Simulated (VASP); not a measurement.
# 1T-PbI2 monolayer and its bilayer, part 3 of 6

Aim: relax 1T-PbI2 monolayer, place its levels against the vacuum, then find how two sheets stack and bind.

VASP 6.6.1, plane waves and PAW; the level of theory is named at each step.

So far. Step 2 (Relaxing the monolayer): The run ended after 10 ionic steps, 0.022 eV below its first step, once forces and stress met EDIFFG = -0.015. Step 3 (A second relaxation): The start already met the threshold, so nothing moved.

## Step 4: Potential and states of the slab

Level of this step: optB86b-vdW; plane waves and PAW (Pb, I) (VASP).

A static run writes the electrostatic potential without exchange and correlation (LVHAR), which is flat in the vacuum and gives the level to count from. The dipole correction cancels the field that unlike faces would set up across the vacuum.

INCAR

```
SYSTEM = PbI2
PREC = Normal
ENCUT = 350
EDIFF = 1E-06
NELM = 120
ISMEAR = 0
SIGMA = 0.03
LREAL = .FALSE.
ALGO = Fast
GGA = MK
AGGAC = 0
LUSE_VDW = .TRUE.
PARAM1 = 0.1234
PARAM2 = 1
LASPH = .TRUE.
NBANDS = 15
LORBIT = 11
LWAVE = .FALSE.
LCHARG = .TRUE.
IDIPOL = 3
LDIPOL = .TRUE.
DIPOL = 0.5 0.5 0.5
LVHAR = .TRUE.
LVACPOTAV = .TRUE.
NEDOS = 1500
LELF = .TRUE.
```

POSCAR

```
PbI2
1.0
    4.5227807879      0.0000000000      0.0000000000
   -2.2613903940      3.9168430580      0.0000000000
    0.0000000000      0.0000000000     22.0000000000
Pb I
1 2
Direct
    0.0000000000      0.0000000000      0.5000000000
    0.3333333333      0.6666666667      0.4130072085
    0.6666666667      0.3333333333      0.5869927915
```

KPOINTS

```
Automatic mesh
0
Gamma
9 9 1
0 0 0
```

KPOINTS_OPT

```
Line mode
14
Line-mode
Reciprocal
  0.00000000   0.00000000   0.00000000 GAMMA
  0.50000000   0.00000000   0.00000000 M

  0.50000000   0.00000000   0.00000000 M
  0.33333333   0.33333333   0.00000000 K

  0.33333333   0.33333333   0.00000000 K
  0.00000000   0.00000000   0.00000000 GAMMA
```

The projector-augmented-wave data sets are Pb and I (PBE family, release 64).

Command:

```console
$ mpirun -np 4 vasp_std
```

Log:

```text
[banner, memory and clock lines left out]
running    4 mpi-ranks, on    1 nodes
 distrk:  each k-point on    4 cores,    1 groups
 distr:  one band on    1 cores,    4 groups

 POSCAR found type information on POSCAR PbI
 POSCAR found :  2 types and       3 ions
 [... a notice as in an earlier step ...]

 [... a notice as in an earlier step ...]

 LDA part: xc-table for (Slater+PW92), standard interpolation
|                                                                             |
|           W    W    AA    RRRRR   N    N  II  N    N   GGGG   !!!           |
|           W    W   A  A   R    R  NN   N  II  NN   N  G    G  !!!           |
|           W    W  A    A  R    R  N N  N  II  N N  N  G       !!!           |
|           W WW W  AAAAAA  RRRRR   N  N N  II  N  N N  G  GGG   !            |
|           WW  WW  A    A  R   R   N   NN  II  N   NN  G    G                |
|           W    W  A    A  R    R  N    N  II  N    N   GGGG   !!!           |
|                                                                             |
|     The number of bands has been changed from the values supplied in        |
|     The orbitals not found in the WAVECAR file will be initialized with     |
|     random numbers, which is usually adequate. For correlated               |
|     calculations, however, you should redo the groundstate calculation.     |
|     I found NBANDS = 15. Now, NBANDS = 16.                                  |
|                                                                             |

 POSCAR, INCAR and KPOINTS ok, starting setup
 FFT: planning ... GRIDC
 FFT: planning ... GRID_SOFT
 FFT: planning ... GRID
 WAVECAR not read
 entering main loop
       N       E                     dE             d eps       ncg     rms          rms(c)
DAV:   1     0.111549272626E+03    0.11155E+03   -0.40988E+03   384   0.551E+02
DAV:   2     0.116510523740E+02   -0.99898E+02   -0.93864E+02   592   0.110E+02
DAV:   3    -0.171376166025E+01   -0.13365E+02   -0.13269E+02   456   0.499E+01
DAV:   4    -0.209190418022E+01   -0.37814E+00   -0.37790E+00   520   0.107E+01
DAV:   5    -0.210207792491E+01   -0.10174E-01   -0.10174E-01   576   0.183E+00    0.807E+00
RMM:   6    -0.191061540971E+01    0.19146E+00   -0.23372E-01   399   0.177E+00    0.517E+00
RMM:   7    -0.192478388342E+01   -0.14168E-01   -0.24060E-01   457   0.185E+00    0.115E+00
RMM:   8    -0.190974128603E+01    0.15043E-01   -0.41182E-02   432   0.874E-01    0.315E-01
RMM:   9    -0.190937920973E+01    0.36208E-03   -0.16925E-03   493   0.248E-01    0.231E-01
RMM:  10    -0.190957305266E+01   -0.19384E-03   -0.44633E-04   472   0.120E-01    0.289E-02
RMM:  11    -0.190964244842E+01   -0.69396E-04   -0.77074E-05   498   0.533E-02    0.421E-02
RMM:  12    -0.190982053830E+01   -0.17809E-03   -0.51376E-05   481   0.388E-02    0.345E-02
RMM:  13    -0.190983435926E+01   -0.13821E-04   -0.18374E-05   480   0.207E-02    0.726E-03
RMM:  14    -0.190989301693E+01   -0.58658E-04   -0.88112E-06   457   0.142E-02    0.395E-03
RMM:  15    -0.191004442255E+01   -0.15141E-03   -0.58919E-05   510   0.244E-02    0.797E-03
RMM:  16    -0.191005065759E+01   -0.62350E-05   -0.47065E-06   445   0.739E-03    0.600E-03
RMM:  17    -0.191005524610E+01   -0.45885E-05   -0.94032E-07   367   0.375E-03    0.382E-03
RMM:  18    -0.191007999309E+01   -0.24747E-04   -0.52476E-06   478   0.738E-03    0.164E-03
RMM:  19    -0.191008612710E+01   -0.61340E-05   -0.19331E-06   438   0.445E-03    0.124E-03
RMM:  20    -0.191008681694E+01   -0.68984E-06   -0.23548E-07   295   0.183E-03
|                                                                             |
|           W    W    AA    RRRRR   N    N  II  N    N   GGGG   !!!           |
|           W    W   A  A   R    R  NN   N  II  NN   N  G    G  !!!           |
|           W    W  A    A  R    R  N N  N  II  N N  N  G       !!!           |
|           W WW W  AAAAAA  RRRRR   N  N N  II  N  N N  G  GGG   !            |
|           WW  WW  A    A  R   R   N   NN  II  N   NN  G    G                |
|           W    W  A    A  R    R  N    N  II  N    N   GGGG   !!!           |
|                                                                             |
|     Did not find any points to average over, which means that no vacuum     |
|     field-free region was found. Please increase the size of  your cell     |
|     in the dimension of the dipole correction to obtain accurate            |
|     workfunction values.                                                    |
|                                                                             |

   1 F= -.19100868E+01 E0= -.19100868E+01  d E =-.120224E-10
 Start KPOINTS_OPT (optional k-point list driver)
k-point batch [1-12\42]
       N       E                     dE             ncg
DAV:   1    -0.352307772283E+03   -0.20518E+04      384
DAV:   2    -0.151457545172E+04   -0.11623E+04      616
DAV:   3    -0.167443242346E+04   -0.15986E+03      480
DAV:   4    -0.167850827891E+04   -0.40759E+01      472
DAV:   5    -0.167859766849E+04   -0.89390E-01      576
DAV:   6    -0.167859900004E+04   -0.13315E-02      528
DAV:   7    -0.167859901572E+04   -0.15680E-04      592
DAV:   8    -0.167859901585E+04   -0.12670E-06      424
[...]
k-point batch [37-42\42]
       N       E                     dE             ncg
DAV:   1     0.167802681930E+04   -0.46847E+03      192
DAV:   2     0.111172012208E+04   -0.56631E+03      296
DAV:   3     0.101962702588E+04   -0.92093E+02      200
DAV:   4     0.101684882172E+04   -0.27782E+01      304
DAV:   5     0.101681626242E+04   -0.32559E-01      280
DAV:   6     0.101681577312E+04   -0.48931E-03      312
DAV:   7     0.101681576572E+04   -0.73931E-05      288
DAV:   8     0.101681576565E+04   -0.72248E-07      232
```

It took 32 s on 4 MPI ranks of AMD EPYC 9R45, shared host; peak memory 1.1 GiB.

OUTCAR, selected parts (step 4):

```text
The static configuration has the point symmetry D_3d.

 Found     12 irreducible k-points:

   k-points           NKPTS =     12   k-points in BZ     NKDIM =     12   number of bands    NBANDS=     16

   NELECT =      18.0000    total number of electrons

 E-fermi :  -3.6434

 k-point     1 :       0.0000    0.0000    0.0000
  band No.  band energies     occupation
    ...
      5      -4.5195      2.00000
      6      -4.5195      2.00000
      7      -4.2887      2.00000
      8      -4.2887      2.00000
      9      -4.1535      2.00000
     10      -1.1967      0.00000
     11      -0.2971      0.00000
     12      -0.2971      0.00000
     13       1.5449      0.00000
     14       1.7289      0.00000
    ...

 k-point     2 :       0.1111    0.0000    0.0000
  band No.  band energies     occupation
    ...
      5      -4.9534      2.00000
      6      -4.6782      2.00000
      7      -4.5942      2.00000
      8      -4.2724      2.00000
      9      -3.8488      2.00000
     10      -0.8601      0.00000
     11      -0.3712      0.00000
     12      -0.1874      0.00000
     13       1.7593      0.00000
     14       1.8050      0.00000
    ...

Total vdW correction in eV:      5.5086656

  Total        0.0450918      0.0450918      0.0000963     -0.0000000      0.0000000     -0.0000000
  in kB        0.1853720      0.1853720      0.0003957     -0.0000000      0.0000000     -0.0000000
  external PRESSURE =       0.1237132 kB  Pullay stress =       0.0000000 kB

 POSITION                                       TOTAL-FORCE (eV/Angst)
 -----------------------------------------------------------------------------------
      0.00000      0.00000     11.00000         0.000000      0.000000     -0.000000
     -0.00000      2.61123      9.08616        -0.000000      0.000000     -0.005648
      2.26139      1.30561     12.91384        -0.000000     -0.000000      0.005648
 -----------------------------------------------------------------------------------
    total drift:                               -0.000000      0.000000      0.000000

  FREE ENERGIE OF THE ION-ELECTRON SYSTEM (eV)
  ---------------------------------------------------
  free  energy   TOTEN  =        -1.9100868169 eV

  energy  without entropy=       -1.9100868169  energy(sigma->0) =       -1.91008682

Total vdW correction in eV:      5.5086444

 vacuum level on the upper side and lower side of the slab         2.658         2.658

[... 9 parts as in an earlier step ...]

[... 5 further parts left out ...]
```

Numbers from this step:

* electronic cycles: 20
* Fermi energy: -3.643 eV
* least gap on mesh and path: 2.575 eV
* least direct gap on mesh and path: 2.924 eV
* vacuum levels: 2.658, 2.658 eV
* ionisation potentials of the upper and lower face: 6.430, 6.430 eV
* electron affinities of the upper and lower face: 3.855, 3.855 eV

Electronic bands along the path, in eV, zero at the valence-band top; v1 is the highest filled band, c1 the lowest empty one:

| point | v4 | v3 | v2 | v1 | c1 | c2 | c3 | c4 |
| --- | --- | --- | --- | --- | --- | --- | --- | --- |
| Γ | -0.75 | -0.52 | -0.52 | -0.38 | 2.58 | 3.48 | 3.48 | 5.31 |
| 0.54 of the way | -1.32 | -0.98 | -0.57 | -0.20 | 3.12 | 3.88 | 4.02 | 5.87 |
| M | -1.63 | -0.98 | -0.68 | -0.63 | 3.22 | 4.01 | 4.08 | 5.62 |
| 0.54 of the way | -1.95 | -0.97 | -0.94 | -0.29 | 3.67 | 3.80 | 4.25 | 6.23 |
| K | -2.24 | -0.99 | -0.99 | -0.23 | 3.78 | 3.78 | 4.51 | 7.16 |
| 0.46 of the way | -1.39 | -1.02 | -0.78 | -0.07 | 3.54 | 3.65 | 4.08 | 6.19 |
| Γ | -0.75 | -0.52 | -0.52 | -0.38 | 2.58 | 3.48 | 3.48 | 5.31 |

Of the projections kept (Pb, I), the largest for each band there; the rest of the weight can lie on other orbitals:

| point | v4 | v3 | v2 | v1 | c1 | c2 | c3 | c4 |
| --- | --- | --- | --- | --- | --- | --- | --- | --- |
| Γ | I 0.85 | I 0.96 | I 0.96 | I 0.77 | Pb 0.79 | Pb 0.85 | Pb 0.85 | I 0.67 |
| M | I 0.73 | I 0.92 | I 0.96 | I 0.82 | Pb 0.64 | Pb 0.72 | Pb 0.68 | Pb 0.54 |
| K | I 0.69 | I 0.96 | I 0.96 | I 0.80 | Pb 0.63 | Pb 0.63 | Pb 0.69 | I 0.71 |
| Γ | I 0.85 | I 0.96 | I 0.96 | I 0.77 | Pb 0.79 | Pb 0.85 | Pb 0.85 | I 0.67 |

Zero at the Fermi level. The planar average of the electrostatic potential by height:

| height (Å) | planar average of the electrostatic potential (eV) |
| --- | --- |
| 0.0 | 6.30 |
| 0.5 | 6.30 |
| 1.0 | 6.30 |
| 1.5 | 6.30 |
| 2.0 | 6.30 |
| 2.5 | 6.30 |
| 3.0 | 6.30 |
| 3.5 | 6.30 |
| 4.0 | 6.30 |
| 4.5 | 6.30 |
| 5.0 | 6.30 |
| 5.5 | 6.30 |
| 6.0 | 6.30 |
| 6.5 | 6.28 |
| 7.0 | 6.20 |
| 7.5 | 5.86 |
| 8.0 | 4.49 |
| 8.5 | -2.09 |
| 9.0 | -8.21 |
| 9.5 | -5.90 |
| 10.0 | -0.682 |
| 10.5 | -2.55 |
| 11.0 | -3.94 |
| 11.5 | -2.55 |
| 12.0 | -0.682 |
| 12.5 | -5.90 |
| 13.0 | -8.21 |
| 13.5 | -2.09 |
| 14.0 | 4.49 |
| 14.5 | 5.86 |
| 15.0 | 6.20 |
| 15.5 | 6.28 |
| 16.0 | 6.30 |
| 16.5 | 6.30 |
| 17.0 | 6.30 |
| 17.5 | 6.30 |
| 18.0 | 6.30 |
| 18.5 | 6.30 |
| 19.0 | 6.30 |
| 19.5 | 6.30 |
| 20.0 | 6.30 |
| 20.5 | 6.30 |
| 21.0 | 6.30 |
| 21.5 | 6.30 |

Density of states in the PAW spheres, an atom over height of the layer and energy from the Fermi level.

Values in states/eV, 22 rows by 3 columns, each cell a mean:
```
0.00 0.00 0.00
0.16 0.07 0.16
0.95 0.45 0.95
1.44 0.20 1.44
1.73 0.31 1.73
0.74 0.41 0.74
0.92 0.65 0.92
0.56 0.48 0.56
0.46 0.44 0.46
0.09 0.09 0.09
0.00 0.00 0.00
0.00 0.00 0.00
0.00 0.00 0.00
0.00 0.00 0.00
0.00 0.00 0.00
0.00 0.00 0.00
0.00 0.00 0.00
0.00 0.00 0.00
0.01 0.08 0.01
0.15 1.62 0.15
0.10 2.19 0.10
0.00 0.00 0.00
```
Columns: height of the layer (Å) from 9.1 to 12.9; rows upwards: energy from the Fermi level (eV) from -7.9 to 0.5.

ELF in the ca plane at fractional y = 0.000, with atoms of Pb within 0.2 Å of it. It is the smooth field of the valence electrons, not physical close to the nuclei.

Ten even steps from '0' (0.00) to '9' (0.98), each cell a mean:
```
00000000000000000000149999996100000000000000
00000000000000000000127999973100000000000000
00000000000000001233223688742233210000000000
00000000000000123566542233223566542100000000
00000000000000135778764110136787764200000000
00111000000001246788875200157888764210000000
00100000000000246788875200146788764210000000
00000000000000134677753111135677653100000000
00000000000000012455432466422455431000000000
00000000000000000111125899862111100000000000
00000000000000000000138999985100000000000000
00000000000000000000159999996100000000000000
```
Columns run along c (16.0 Å, from fractional 0.09 to 0.82 of the cell), rows up along a (4.5 Å). Atoms in or near the plane, at fractional coordinates: Pb at (0.50, 0.00).

Valence density in the ca plane at fractional y = 0.000, with atoms of Pb within 0.2 Å of it. It is the smooth field of the valence electrons, not physical close to the nuclei.

Values in e/Å³, 7 rows by 16 columns, each cell a mean:
```
0.00 0.00 0.00 0.00 0.00 0.00 0.01 0.07 0.20 0.20 0.10 0.02 0.00 0.00 0.00 0.00
0.00 0.00 0.00 0.00 0.00 0.01 0.04 0.09 0.16 0.17 0.10 0.05 0.01 0.00 0.00 0.00
0.00 0.00 0.00 0.00 0.00 0.02 0.11 0.17 0.08 0.07 0.16 0.14 0.03 0.00 0.00 0.00
0.00 0.00 0.00 0.00 0.00 0.02 0.15 0.22 0.08 0.06 0.19 0.18 0.03 0.00 0.00 0.00
0.00 0.00 0.00 0.00 0.00 0.01 0.09 0.14 0.10 0.09 0.14 0.11 0.02 0.00 0.00 0.00
0.00 0.00 0.00 0.00 0.00 0.01 0.03 0.08 0.18 0.20 0.10 0.04 0.01 0.00 0.00 0.00
0.00 0.00 0.00 0.00 0.00 0.00 0.01 0.07 0.20 0.19 0.10 0.02 0.00 0.00 0.00 0.00
```
Columns run along c (16.0 Å, from fractional 0.09 to 0.82 of the cell), rows up along a (4.5 Å). Atoms in or near the plane, at fractional coordinates: Pb at (0.50, 0.00).

The map of layer states is cut here 0.5 eV above the Fermi level, so it leaves out the states above that.

The vacuum level lies 6.43 eV above the highest filled level at the upper face; both faces agree, as the slab has next to no dipole.

The program found no field-free point at its default tolerance, but its printed level agrees with the flat part of the planar average.

## Step 5: The slab in a field, field -0.1

A field across the slab, with the atoms held, gives the electronic response: the dipole changes linearly with the field, and the energy has a linear term from the slab's own dipole and a quadratic one from its polarisability.

INCAR: that of step 4 with these lines changed.

```diff
@@ -18,3 +18,4 @@
 LWAVE = .FALSE.
-LCHARG = .TRUE.
+LCHARG = .FALSE.
+KPAR = 4
 IDIPOL = 3
@@ -22,5 +23,2 @@
 DIPOL = 0.5 0.5 0.5
-LVHAR = .TRUE.
-LVACPOTAV = .TRUE.
-NEDOS = 1500
-LELF = .TRUE.
+EFIELD = -0.1
```

POSCAR is that of step 4.

KPOINTS is that of step 4.

Command:

```console
$ mpirun -np 4 vasp_std
```

Log:

```text
[... set-up lines as in an earlier step ...]
 entering main loop
       N       E                     dE             d eps       ncg     rms          rms(c)
DAV:   1     0.118502807129E+03    0.11850E+03   -0.41953E+03   360   0.597E+02
DAV:   2     0.138167536603E+02   -0.10469E+03   -0.99305E+02   554   0.115E+02
DAV:   3    -0.162354916932E+01   -0.15440E+02   -0.15334E+02   437   0.549E+01
DAV:   4    -0.210622067288E+01   -0.48267E+00   -0.48204E+00   474   0.125E+01
DAV:   5    -0.211818099226E+01   -0.11960E-01   -0.11960E-01   530   0.220E+00    0.807E+00
RMM:   6    -0.191472064836E+01    0.20346E+00   -0.24480E-01   377   0.191E+00    0.517E+00
RMM:   7    -0.192798917435E+01   -0.13269E-01   -0.25744E-01   426   0.201E+00    0.117E+00
RMM:   8    -0.191274097023E+01    0.15248E-01   -0.44706E-02   415   0.965E-01    0.324E-01
RMM:   9    -0.191216369912E+01    0.57727E-03   -0.20911E-03   455   0.281E-01    0.243E-01
RMM:  10    -0.191227507173E+01   -0.11137E-03   -0.45952E-04   443   0.130E-01    0.633E-02
RMM:  11    -0.191239345330E+01   -0.11838E-03   -0.11103E-04   457   0.654E-02    0.294E-02
RMM:  12    -0.191256475197E+01   -0.17130E-03   -0.44670E-05   443   0.383E-02    0.107E-02
RMM:  13    -0.191263463482E+01   -0.69883E-04   -0.22442E-05   442   0.222E-02    0.434E-03
RMM:  14    -0.191273753911E+01   -0.10290E-03   -0.19430E-05   420   0.186E-02    0.398E-03
RMM:  15    -0.191285398800E+01   -0.11645E-03   -0.41156E-05   454   0.216E-02    0.254E-03
RMM:  16    -0.191286668289E+01   -0.12695E-04   -0.43222E-06   393   0.738E-03    0.178E-03
RMM:  17    -0.191290635421E+01   -0.39671E-04   -0.11621E-05   444   0.112E-02    0.163E-03
RMM:  18    -0.191291392910E+01   -0.75749E-05   -0.28749E-06   387   0.541E-03    0.102E-03
RMM:  19    -0.191291831645E+01   -0.43873E-05   -0.13545E-06   356   0.413E-03    0.577E-04
RMM:  20    -0.191291880625E+01   -0.48980E-06   -0.27311E-07   244   0.192E-03
   1 F= -.19129188E+01 E0= -.19129188E+01  d E =-.558804E-15
```

Wall time 69 s (4 MPI ranks); peak memory 2.2 GiB.

OUTCAR, selected parts (step 5):

```text
   NELECT =      18.0000    total number of electrons

 dipolmoment           0.000000      0.000000     -0.056426 electrons x Angstroem

 E-fermi :  -3.6126

 k-point     1 :       0.0000    0.0000    0.0000
  band No.  band energies     occupation
    ...
      5      -4.5212      2.00000
      6      -4.5212      2.00000
      7      -4.2880      2.00000
      8      -4.2880      2.00000
      9      -4.1533      2.00000
     10      -1.1974      0.00000
     11      -0.2976      0.00000
     12      -0.2976      0.00000
     13       1.3880      0.00000
     14       1.8404      0.00000
    ...

Total vdW correction in eV:      5.5086252

  Total        0.0458107      0.0458107     -0.0033040     -0.0000000      0.0000000      0.0000000
  in kB        0.1883271      0.1883271     -0.0135827     -0.0000000      0.0000000      0.0000000
  external PRESSURE =       0.1210238 kB  Pullay stress =       0.0000000 kB

 POSITION                                       TOTAL-FORCE (eV/Angst)
 -----------------------------------------------------------------------------------
      0.00000      0.00000     11.00000        -0.000000      0.000000      0.039182
     -0.00000      2.61123      9.08616         0.000000      0.000000     -0.025697
      2.26139      1.30561     12.91384        -0.000000     -0.000000     -0.013484
 -----------------------------------------------------------------------------------
    total drift:                                0.000001     -0.000000     -0.000101

  FREE ENERGIE OF THE ION-ELECTRON SYSTEM (eV)
  ---------------------------------------------------
  free  energy   TOTEN  =        -1.9129188062 eV

  energy  without entropy=       -1.9129188062  energy(sigma->0) =       -1.91291881

Total vdW correction in eV:      5.5086219

 vacuum level on the upper side and lower side of the slab         2.755         1.411

[... 8 parts as in an earlier step ...]

[... 9 further parts left out ...]
```

Numbers from this step:

```yaml
free_energy_toten: -1.913 eV
fermi_energy: -3.613 eV
dipole_moment: 0, 0, -0.05643 e·Å
least_direct_gap_on_the_k_mesh: 2.956 eV
```

VASP counts the dipole in electrons times Å, so a positive number points the physical dipole along −c. A positive EFIELD is likewise a physical field along −c.

Energy at zero smearing: -1.91292 eV.

(Continued in part 4 of 6.)

[Lines on the potential files, build, host, timing and source positions are cut from VASP's logs without a mark.]

[Logs are printed without paths, hosts, clocks, repeated set-up lines and the standing remarks that a program may print on its own settings, such as how far it seeks lower states.]

[Hosts, paths, dates, database ids (printed as entryN), source tags and the programs' standing remarks are cut or masked in the printed files.]

[Runs that stopped without an error message from VASP are left out.]

[In band tables of VASP the shares of atoms and orbitals are scaled to a sum of 1 inside the atoms' spheres.]
